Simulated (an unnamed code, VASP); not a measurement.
## Ir (Ir wire along [111], 7 atoms a period): VASP beside the unnamed code

Aim: how closely do two programs agree when they are given the same cell, functional and k mesh? The structure shown is the start of the unnamed-code relaxation below; VASP solves that cell, so the two are compared at the walk's first step.

Main program and level: unnamed code; plane waves, with VASP 6.6.1 beside it; PBE.

### Step 1. Starting point

The cell holds 7 atoms: 7 Ir. Cell: a = 9.537 Å, b = 9.960 Å, c = 6.703 Å, α = 90.0°, β = 90.0°, γ = 90.0°. Vacuum lies along a and b. The structure's axis is c.

Coordinates:

```cif
data_structure
_symmetry_space_group_name_H-M 'P 1'
_symmetry_Int_Tables_number 1
_cell_length_a 9.5370
_cell_length_b 9.9600
_cell_length_c 6.7030
_cell_angle_alpha 90.000
_cell_angle_beta 90.000
_cell_angle_gamma 90.000
_cell_volume 636.71
loop_
_atom_site_label
_atom_site_type_symbol
_atom_site_fract_x
_atom_site_fract_y
_atom_site_fract_z
_atom_site_occupancy
Ir1 Ir 0.50000 0.50000 0.00000 1
Ir2 Ir 0.35653 0.42069 0.33333 1
Ir3 Ir 0.50000 0.65863 0.33333 1
Ir4 Ir 0.64347 0.42069 0.33333 1
Ir5 Ir 0.35653 0.57931 0.66667 1
Ir6 Ir 0.50000 0.34137 0.66667 1
Ir7 Ir 0.64347 0.57931 0.66667 1
```

### Step 2. The unnamed code: relaxation, PBE

The unnamed code runs on its default PAW (the set named soft_2) files.

The two programs are compared at the cell with which this relaxation starts, whose forces are those of its first step.

File input.yaml:

```yaml
crystal:
  lattice:
    - [9.537, 0.0, 0.0]
    - [0.0, 9.96, 0.0]
    - [0.0, 0.0, 6.7030366253]
  atoms:
    - { symbol: Ir, position: [0.499973956, 0.499992057, 0.0], spin: 0.8 }
    - { symbol: Ir, position: [0.356506239, 0.420678759, 0.333333333], spin: 0.8 }
    - { symbol: Ir, position: [0.499973956, 0.658618651, 0.333333333], spin: 0.8 }
    - { symbol: Ir, position: [0.643441674, 0.420678759, 0.333333333], spin: 0.8 }
    - { symbol: Ir, position: [0.356506239, 0.579305354, 0.666666667], spin: 0.8 }
    - { symbol: Ir, position: [0.499973956, 0.341365462, 0.666666667], spin: 0.8 }
    - { symbol: Ir, position: [0.643441674, 0.579305354, 0.666666667], spin: 0.8 }
magnetization:
  spin_polarized: true
kpoints:
  mp_grid: { grid: [1, 1, 12] }
scf:
  occupations: { method: fermi_dirac, width: 0.05 }
hamiltonian:
  xc: pbe
relax:
  cell: { fix: [a, b, alpha, beta, gamma] }
  max_steps: 60
```

On the command line:

```sh
dft run input.yaml --threads 4 --pin off --max-ram 16384MiB --backend cpu --events-out ev --progress --plain --runs-dir out
```

Numbers of over 12 decimals in the logs are rounded to 6 here.

Output:

```text
Engine: dft, aarch64-unknown-linux-gnu
Pseudopotentials: kind: paw
Pseudopotential: Ir, paw, valence charge 17, recommended cutoff 420 eV (normal), Ir.paw
Functional definition: PBE
  parameter kappa = 0.804
  parameter beta = 0.066725
  exchange = pbe_x(kappa = kappa, mu = beta*pi^2/3)
  correlation = pbe_c(beta = beta)
Crystal: 7 atoms, lattice volume = 636.712 Å³
Basis set: ecut = 420 eV, 12441 PW (Γ), exchange–correlation on 128×144×90 points (8 copies of the dense FFT grid, shifted against one another)
Bands: 75, of which v1, the nominal top of the filled ones, is band 60 counted from 1 (59 counted from 0)
Symmetry: 4 space group operations
Space group: P2/m (ITA 10), of the structure as read, at distance tolerance 8.6e-5 Å
Magnetic group: BNS 10.42 (UNI 49), of the structure as read, at distance tolerance 8.6e-5 Å
k-points: 7 of 12
Non-local potential: Ir, projectors of the file, l = 0: 3, l = 1: 2, l = 2: 2, l = 3: 1
PAW form: soft (Blöchl's): semilocal exchange-correlation on the pseudo side does not see the compensation charge
PAW one-centre angular grid: Ir, 590 points (default); XC on 64 Gauss nodes
Initial density: superposition of atomic densities (neutral atoms: chi_scale 0, normalization atom)
Starting moments: Σ|m| = 5.6 μB on 7 of 7 sites
Initial wavefunctions: pseudopotential atomic-orbital guess
Functional: x = pbe(κ = 0.804, μ = 0.219515), c = pbe(β = 0.066725)
SCF iter   1: F=—  HF=-83525.212825 eV  |F-HF|=—  |Δ(HF+E_count)|=         —  Δρ=1.52e-2 (↑1.10e-2 ↓1.52e-2)  dr2=1.03e1  dr2_m=1.63e-1  M=5.337 μB ∫|m|=5.347 μB  β_m=0.30  ethr=3.10e-3  ⟨swp⟩=8.6  Hψ=4251  notcnv=0  defer=8
Mixer restart at iter 1: flushing history
preconditioner: auto → LDOS  [metal: Δε(μ)=0.018 eV  Ē_g=4.293 eV  σ=0.050 eV  W_gap=0.09  n_scr=92 (ndim 8)  ℏωp=11.7 eV  f_vac=0.643  D(μ)=33.03/eV (n_scr^D=306)]
spin=Collinear: LDOS preconditioning applied to the charge; magnetization (m = ρ↑ − ρ↓) channel mixes plain (no charge-response kernel on spin).
SCF iter   2: F=—  HF=-83525.286913 eV  |F-HF|=—  |Δ(HF+E_count)|=   7.41e-2  Δρ=9.68e-3 (↑6.82e-3 ↓9.68e-3)  dr2=2.17e0  dr2_m=1.34e-1  M=5.796 μB ∫|m|=5.818 μB  β_m=0.40  ethr=3.10e-3  ⟨swp⟩=2.0  Hψ=1840  notcnv=0  defer=26
SCF iter   3: F=—  HF=-83526.325506 eV  |F-HF|=—  |Δ(HF+E_count)|=    1.04e0  Δρ=5.20e-3 (↑4.82e-3 ↓5.20e-3)  dr2=2.08e-1  dr2_m=9.04e-2  M=6.344 μB ∫|m|=6.415 μB  β_m=0.66  ethr=1.83e-3  ⟨swp⟩=2.3  Hψ=1636  notcnv=0  defer=26
SCF iter   4: F=—  HF=-83527.041721 eV  |F-HF|=—  |Δ(HF+E_count)|=         —  Δρ=9.22e-3 (↑8.79e-3 ↓9.22e-3)  dr2=6.02e-2  dr2_m=4.32e-1  M=9.164 μB ∫|m|=9.302 μB  β_m=1.00  ethr=1.75e-4  ⟨swp⟩=3.4  Hψ=1845  notcnv=0  defer=30  κ⁻¹=5.9e-3(r=2)
SCF iter   5: F=—  HF=-83527.037039 eV  |F-HF|=—  |Δ(HF+E_count)|=   4.68e-3  Δρ=4.05e-3 (↑4.05e-3 ↓3.95e-3)  dr2=1.30e-2  dr2_m=8.64e-2  M=10.421 μB ∫|m|=10.624 μB  β_m=0.66  ethr=4.20e-5  ⟨swp⟩=2.1  Hψ=2098  notcnv=0  defer=33
SCF iter   6: F=—  HF=-83527.063899 eV  |F-HF|=—  |Δ(HF+E_count)|=   2.69e-2  Δρ=3.45e-3 (↑3.45e-3 ↓3.41e-3)  dr2=9.79e-3  dr2_m=6.23e-2  M=11.042 μB ∫|m|=11.269 μB  β_m=0.47  ethr=1.09e-5  ⟨swp⟩=2.5  Hψ=1948  notcnv=0  defer=35
SCF iter   7: F=—  HF=-83527.083994 eV  |F-HF|=—  |Δ(HF+E_count)|=   2.01e-2  Δρ=1.95e-3 (↑1.95e-3 ↓1.88e-3)  dr2=5.89e-3  dr2_m=1.91e-2  M=11.594 μB ∫|m|=11.850 μB  β_m=0.75  ethr=8.23e-6  ⟨swp⟩=2.0  Hψ=1996  notcnv=0  defer=36
SCF iter   8: F=—  HF=-83527.089982 eV  |F-HF|=—  |Δ(HF+E_count)|=   5.99e-3  Δρ=1.38e-3 (↑1.38e-3 ↓1.32e-3)  dr2=3.42e-3  dr2_m=9.04e-3  M=12.112 μB ∫|m|=12.416 μB  β_m=0.69  ethr=4.95e-6  ⟨swp⟩=3.4  Hψ=2442  notcnv=0  defer=36
SCF iter   9: F=—  HF=-83527.089991 eV  |F-HF|=—  |Δ(HF+E_count)|=   9.32e-6  Δρ=4.46e-4 (↑4.46e-4 ↓4.19e-4)  dr2=1.95e-4  dr2_m=9.58e-4  M=12.017 μB ∫|m|=12.311 μB  β_m=0.84  ethr=2.87e-6  ⟨swp⟩=2.5  Hψ=1836  notcnv=0  defer=36
[...]
SCF 6 converged in 6 iterations: F = -83529.185772 eV  dr2 = 2.72e-9
relax step   6: F+E_penalty+E_count = -83529.18577226 eV  Δ(F+E_penalty+E_count) = -4.584e-5 eV  max|allowed force component| = 1.525e-3 eV/Å  Δτ_max = 0.0009 Å  P = +0.044 GPa  Ω = 595.885 Å³  energy of the carried Pulay correction = +3.012e-3 eV  fix = [a, b, alpha, beta, gamma]  reactions: a +0.103, b +0.035 GPa; alpha -0.008 GPa/rad  (6 SCF iters, dr2 threshold 3.68e-8 eV, accepted)
Initial wavefunctions: pseudopotential atomic-orbital guess (no wavefunctions were taken with the density)
iter 1 solved again at ethr=4.00e-6 eV; its pass at ethr=3.10e-3 eV (dr2=4.76e-3 eV) is discarded
SCF iter   1: F=—  HF=-83529.180056 eV  |F-HF|=—  |Δ(HF+E_count)|=         —  Δρ=7.22e-5 (↑7.22e-5 ↓6.81e-5)  dr2=2.65e-5  dr2_m=4.93e-7  M=6.826 μB ∫|m|=7.064 μB  β_m=0.65  ethr=4.00e-6  ⟨swp⟩=3.2  Hψ=7026  notcnv=0
eigensolver tolerance schedule: the retry pair's looser diagonalisation over-reported the residual by 178.52 of it (diagonalisation noise at 0.30 of the residual, at the tolerance the schedule requests for it); recorded, not acted on — ethr = c·dr2/N_el stays at c = 1.0e-1
preconditioner: auto → LDOS  [metal: Δε(μ)=0.054 eV  Ē_g=5.005 eV  σ=0.050 eV  W_gap=0.26  n_scr=38 (ndim 8)  ℏωp=12.1 eV  f_vac=0.664  D(μ)=11.24/eV (n_scr^D=66)]
spin=Collinear: LDOS preconditioning applied to the charge; magnetization (m = ρ↑ − ρ↓) channel mixes plain (no charge-response kernel on spin).
SCF iter   2: F=—  HF=-83529.180381 eV  |F-HF|=—  |Δ(HF+E_count)|=   3.25e-4  Δρ=2.39e-5 (↑2.39e-5 ↓2.12e-5)  dr2=2.84e-6  dr2_m=8.01e-8  M=6.827 μB ∫|m|=7.065 μB  β_m=0.57  ethr=2.23e-8  ⟨swp⟩=3.0  Hψ=2267  notcnv=0
SCF iter   3: F=—  HF=-83529.180383 eV  |F-HF|=—  |Δ(HF+E_count)|=   2.44e-6  Δρ=6.57e-6 (↑6.57e-6 ↓5.99e-6)  dr2=2.54e-7  dr2_m=6.59e-8  M=6.828 μB ∫|m|=7.066 μB  β_m=0.72  ethr=2.39e-9  ⟨swp⟩=2.1  Hψ=1894  notcnv=0
SCF iter   4: F=—  HF=-83529.180383 eV  |F-HF|=—  |Δ(HF+E_count)|=   1.84e-7  Δρ=1.87e-6 (↑1.61e-6 ↓1.87e-6)  dr2=4.10e-8  dr2_m=1.06e-8  M=6.828 μB ∫|m|=7.066 μB  β_m=0.75  ethr=2.13e-10  ⟨swp⟩=2.0  Hψ=1504  notcnv=0
SCF iter   5: F=—  HF=-83529.180383 eV  |F-HF|=—  |Δ(HF+E_count)|=   1.43e-8  Δρ=9.85e-7 (↑7.58e-7 ↓9.85e-7)  dr2=1.34e-8  dr2_m=2.42e-9  M=6.828 μB ∫|m|=7.066 μB  β_m=0.70  ethr=3.45e-11  ⟨swp⟩=3.0  Hψ=2282  notcnv=0
SCF iter   6: F=—  HF=-83529.180383 eV  |F-HF|=—  |Δ(HF+E_count)|=  7.42e-10  Δρ=4.42e-7 (↑2.23e-7 ↓4.42e-7)  dr2=6.43e-10  dr2_m=4.66e-10  M=6.828 μB ∫|m|=7.066 μB  β_m=0.85  ethr=1.12e-11  ⟨swp⟩=2.0  Hψ=1500  notcnv=0
SCF iter   7: F=—  HF=-83529.180383 eV  |F-HF|=—  |Δ(HF+E_count)|=   1.99e-9  Δρ=2.08e-7 (↑1.72e-7 ↓2.08e-7)  dr2=8.62e-10  dr2_m=9.79e-11  M=6.828 μB ∫|m|=7.066 μB  β_m=0.74  ethr=1.00e-12  ⟨swp⟩=2.4  Hψ=1825  notcnv=0
SCF iter   8: F=—  HF=-83529.180383 eV  |F-HF|=—  |Δ(HF+E_count)|=    0.00e0  Δρ=7.33e-8 (↑4.60e-8 ↓7.33e-8)  dr2=5.04e-11  dr2_m=1.22e-11  M=6.828 μB ∫|m|=7.066 μB  β_m=0.74  ethr=1.00e-12  ⟨swp⟩=2.0  Hψ=1575  notcnv=0
SCF iter   9: F=-83529.180383 eV  HF=-83529.180383 eV  |F-HF|=2.91e-11  |Δ(HF+E_count)|=  1.46e-11  Δρ=5.52e-8 (↑1.70e-8 ↓5.52e-8)  dr2=1.97e-11  dr2_m=4.89e-12  M=6.828 μB ∫|m|=7.066 μB  ethr=1.00e-12  ⟨swp⟩=3.4  Hψ=3444  notcnv=0
SCF 7 converged in 9 iterations: F = -83529.180383 eV  dr2 = 1.97e-11
relax step   7: F+E_penalty+E_count = -83529.18038335 eV  Δ(F+E_penalty+E_count) = +5.389e-3 eV  max|allowed force component| = 1.341e-3 eV/Å  Δτ_max = 0.0000 Å  P = +0.051 GPa  Ω = 595.885 Å³  fix = [a, b, alpha, beta, gamma]  reactions: a +0.108, b +0.041 GPa; alpha -0.008 GPa/rad  stress off target by 5.24e-3 GPa on what of the cell is left free  SCF on the basis re-selected at this cell (its energy is not comparable with the rows above)  (9 SCF iters)
basis re-selected at this cell: Δ(F+E_penalty+E_count) = +5.389e-3 eV, ΔP = +0.008 GPa vs the last step (what re-selecting the basis moved, of the pressure what is left beyond the Pulay correction that the steps carried, after the strain that the cell walked since its last selection, with what the two solves' SCF thresholds leave and, on support functions, any second-order correction that the steps lacked; it is no m [...]
an SCF from ferrimagnetic starting moments (0.80, -0.82, -0.81, -0.82, 0.82, 0.81, 0.82 Bohr magnetons, atom by atom) was not made, so that it is not known whether that order lies lower: the deck asks for what bars it, or types moments that do (magnetization.spin_polarized, in the input reference, names some of the keys), or the run goes by scf.lower_state_search: light, the default, which as a rule tries one only behind a close that has lost an order of both signs, or on which an open d or half-filled 4f shell of a PAW file has lost a moment that was set nearer to Hund's than to what is left; [rest of the remark cut]
SCF converged after 9 iterations
Magnetization: 6.8282 μB (62.9141 up, 56.0859 down)
Absolute magnetization: 7.0713 μB (∫|ρ↑−ρ↓|, with the PAW one-centre terms)
Spin contamination: 0.0843 ħ² per cell (⟨S²⟩ above its minimum at these occupations)
Per-site moments (μB) at R_I (Å): [(0.086332, 1.053803), (0.769601, 1.050414), (0.762680, 1.050414), (0.769601, 1.050414), (0.769601, 1.050414), (0.762680, 1.050414), (0.769601, 1.050414)]
Free energy (F): -83529.180383 eV
Harris-Foulkes:  -83529.180383 eV  (|F-HF|=2.91e-11)
Internal energy: -83529.085033 eV  (E = F + TS)
E sigma→0 (E₀):  -83529.132708 eV
Entropy (-TS):   -0.095351 eV (-13.622 meV/atom)
Fermi energy:    0.328837 eV
--- Per-component energies (eV) ---
  E_band       = -3492.154215
  E_kinetic    = 4349.222443
  E_local      = -46108.571684  (includes V_loc(G=0)·N_el)
  E_nonlocal   = 526.424720
  E_hartree    = 20722.740667
  E_xc         = -1856.364346
  E_vxc        = -2073.257717  (∫ρ·V_xc dr)
  E_paw        = -64569.475298  (= ΣΔE_a)
  E_vpaw       = -1631.453814  (= ΣTr[D̂ρ^β])
  E_aug_tail   = 0.000476  (compensation charges beyond the density's cutoff)
  E_ewald      = 3406.937989
  E_smearing   = -0.095351  (= −TS)
  E_closure    = 0.000000  (closes the sum)
  Σ components = -83529.180383   (vs F -83529.180383, Δ=0.00e0)
--- Forces (eV/Å), atoms counted from 1 ---
  atom   1  Ir     0.00000000     0.00000000     0.00000000
  atom   2  Ir    -0.00059804    -0.00050637     0.00130435
  atom   3  Ir    -0.00000000     0.00134074     0.00037720
  atom   4  Ir     0.00059804    -0.00050637     0.00130435
  atom   5  Ir    -0.00059804     0.00050637    -0.00130435
  atom   6  Ir     0.00000000    -0.00134074    -0.00037720
  atom   7  Ir     0.00059804     0.00050637    -0.00130435
  max |Σ_I F_I| component: 2.17e-19 eV/Å
--- Stress (GPa, compression-positive) ---
        0.108379       0.000000       0.000000
        0.000000       0.040640       0.008006
        0.000000       0.008006       0.005245
  P = ⅓ Tr σ = 0.0514 GPa (0.514 kbar)
--- Relaxed structure (6 steps of the walk, 6 accepted, 1 SCFs on fresh bases) ---
  F+E_penalty+E_count = -83529.18038335 eV   max|allowed force component| = 1.341e-3 eV/Å   (the final SCF, on the basis selected at the relaxed cell)
  cell:  # Å, volume = 595.8854 Å³
    - [9.537, 0, 0]
    - [0, 9.96, 0]
    - [0, 0, 6.273236]
  atoms:
    - { symbol: Ir, position: [0.499974, 0.500000, 1.0328759468971705e-18] }
    - { symbol: Ir, position: [0.366443, 0.426153, 0.333305] }
    - { symbol: Ir, position: [0.499974, 0.647554, 0.333101] }
    - { symbol: Ir, position: [0.633505, 0.426153, 0.333305] }
    - { symbol: Ir, position: [0.366443, 0.573847, 0.666695] }
    - { symbol: Ir, position: [0.499974, 0.352446, 0.666899] }
    - { symbol: Ir, position: [0.633505, 0.573847, 0.666695] }
```

The job ended after 93 s (4 threads of Arm Neoverse V1, shared host; peak memory 1.5 GiB).

The column dr2 measures how far the density is from self-consistency, as an energy; F and HF (Harris–Foulkes) agree once it is small.

(Part 1 of 2 ends here.)

[Lines on the potential files, build, host, timing and source positions are cut from VASP's logs without a mark.]

[Logs are printed without paths, hosts, clocks, repeated set-up lines and the standing remarks that a program may print on its own settings, such as how far it seeks lower states.]

[Hosts, paths, dates, database ids (printed as entryN), source tags and the programs' standing remarks are cut or masked in the printed files.]

[VASP runs that did not converge can be left out without a line of their own.]
